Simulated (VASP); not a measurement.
These are LDA (Ceperley-Alder, Perdew-Zunger), VASP's LDA PAW potentials (set 64) (plane waves; VASP) values and carry that method's errors.

The input files of a VASP run:

### POSCAR
```
TlCl
1
    3.6952463782     0.0000000000     0.0000000000
    0.0000000000     3.6952463782     0.0000000000
    0.0000000000     0.0000000000     3.6952463782
Tl Cl
1 1
Direct
  0.0000000000   0.0000000000   0.0000000000
  0.5000000000   0.5000000000   0.5000000000
```

**INCAR**
```
SYSTEM = TlCl
PREC = Accurate
ENCUT = 530
EDIFF = 1E-7
NELM = 100
ALGO = Normal
LREAL = .FALSE.
LASPH = .TRUE.
ISMEAR = 0
SIGMA = 0.05
LMAXMIX = 4
LWAVE = .FALSE.
LCHARG = .FALSE.
IBRION = 6
ISIF = 3
NFREE = 2
POTIM = 0.015
NSW = 1
```

**KPOINTS**
```
Automatic mesh
0
Gamma
7 7 7
0 0 0
```

POTCAR, in this order: Tl_d Cl (LDA.64 set). Program: vasp_std.

What VASP printed:

File OUTCAR:
```
 ion  position               nearest neighbor table
   1  0.000  0.000  0.000-   2 3.20   2 3.20   2 3.20   2 3.20   2 3.20   2 3.20   2 3.20   2 3.20
  LATTYP: Found a simple cubic cell.
 ALAT       =     3.6952463782
 Subroutine PRICEL returns:
 Original cell was already a primitive cell.
 Subroutine GETGRP returns: Found 48 space group operations
The static configuration has the point symmetry O_h .
The dynamic configuration has the point symmetry O_h .
 Subroutine INISYM returns: Found 48 space group operations
 Subroutine IBZKPT returns following result:
 Found     20 irreducible k-points:

 Following reciprocal coordinates:
            Coordinates               Weight
  0.000000  0.000000  0.000000      1.000000
  0.142857  0.000000  0.000000      6.000000
  0.285714  0.000000  0.000000      6.000000
  0.428571  0.000000  0.000000      6.000000
  0.142857  0.142857  0.000000     12.000000
  0.285714  0.142857  0.000000     24.000000
  0.428571  0.142857  0.000000     24.000000
  0.285714  0.285714  0.000000     12.000000
  0.428571  0.285714  0.000000     24.000000
  0.428571  0.428571  0.000000     12.000000
...
```

OUTCAR:
```


   1 f  =    1.934483 THz    12.154712 2PiTHz   64.527392 cm-1     8.000373 meV

   2 f  =    1.934483 THz    12.154712 2PiTHz   64.527392 cm-1     8.000373 meV

   3 f  =    1.934483 THz    12.154712 2PiTHz   64.527392 cm-1     8.000373 meV

   4 f/i=    0.008940 THz     0.056170 2PiTHz    0.298199 cm-1     0.036972 meV

   5 f/i=    0.008940 THz     0.056170 2PiTHz    0.298199 cm-1     0.036972 meV

   6 f/i=    0.008940 THz     0.056170 2PiTHz    0.298199 cm-1     0.036972 meV

 ELASTIC MODULI CONTR FROM IONIC RELAXATION (kBar)
 Direction    XX          YY          ZZ          XY          YZ          ZX
 --------------------------------------------------------------------------------
 XX           0.0000      0.0000      0.0000      0.0000      0.0000      0.0000
 YY           0.0000      0.0000      0.0000      0.0000      0.0000      0.0000
 ZZ           0.0000      0.0000      0.0000      0.0000      0.0000      0.0000
 XY           0.0000      0.0000      0.0000      0.0000      0.0000      0.0000
 YZ           0.0000      0.0000      0.0000      0.0000      0.0000      0.0000
 ZX           0.0000      0.0000      0.0000      0.0000      0.0000      0.0000
 --------------------------------------------------------------------------------

 TOTAL ELASTIC MODULI (kBar)
 Direction    XX          YY          ZZ          XY          YZ          ZX
 --------------------------------------------------------------------------------
 XX         553.4761    293.0359    293.0359      0.0000     -0.0000     -0.0000
 YY         293.0359    553.4761    293.0359      0.0000      0.0000      0.0000
 ZZ         293.0359    293.0359    553.4761     -0.0000      0.0000     -0.0000
 XY           0.0000      0.0000     -0.0000    149.0332      0.0000      0.0000
 YZ          -0.0000      0.0000      0.0000      0.0000    149.0332      0.0000
 ZX          -0.0000      0.0000     -0.0000      0.0000      0.0000    149.0332
 --------------------------------------------------------------------------------
```
(Selected blocks of OUTCAR.)

The structure comes from a computed database's TlCl entry (Pm-3m); how it stands against other phases isn't given here. It was relaxed first, which changed the volume by -11 %.
